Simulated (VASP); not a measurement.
A convergence study with VASP on Ag (fcc): one setting is varied, all else stays as given below, so the limit is that of these other settings. The cell's lengths are 1 % over those of the tabulated start, so it is off equilibrium.

```xyz
1
Lattice="0.0000 2.0654 2.0654 2.0654 0.0000 2.0654 2.0654 2.0654 0.0000" Properties=species:S:1:pos:R:3 pbc="T T T"
Ag     0.0000     0.0000     0.0000
```

The numbers are results of PBEsol GGA, VASP's PBE PAW potentials (set 64) (plane waves; VASP), not measurements. The tightest run used: 1000 eV cut-off, 17×17×17 Γ-centred mesh, first-order Methfessel-Paxton smearing of 0.10 eV, potentials Ag.

| setting | E (eV/atom) | pressure (GPa) | plane waves |
|---|---|---|---|
| ENCUT = 150 | -1.3749 | -348.55 | 79 |
| ENCUT = 200 | -3.1101 | -58.67 | 125 |
| ENCUT = 250 | -3.2885 | -8.98 | 169 |
| ENCUT = 300 | -3.2962 | -5.98 | 218 |
| ENCUT = 350 | -3.2885 | -6.67 | 274 |
| ENCUT = 400 | -3.2865 | -6.15 | 332 |

Task: These are the cheaper rows. Estimate the results at ENCUT = 1000, and how far the last row shown lies from them.

Result: 
```
quantity        tightest run  last row shown is off by
--------------  ------------  ------------------------
E (eV/atom)          -3.2861                   -0.0003
pressure (GPa)         -5.79                     -0.36
```

The compound is Ag in the fcc structure. The cell was not relaxed at this level.
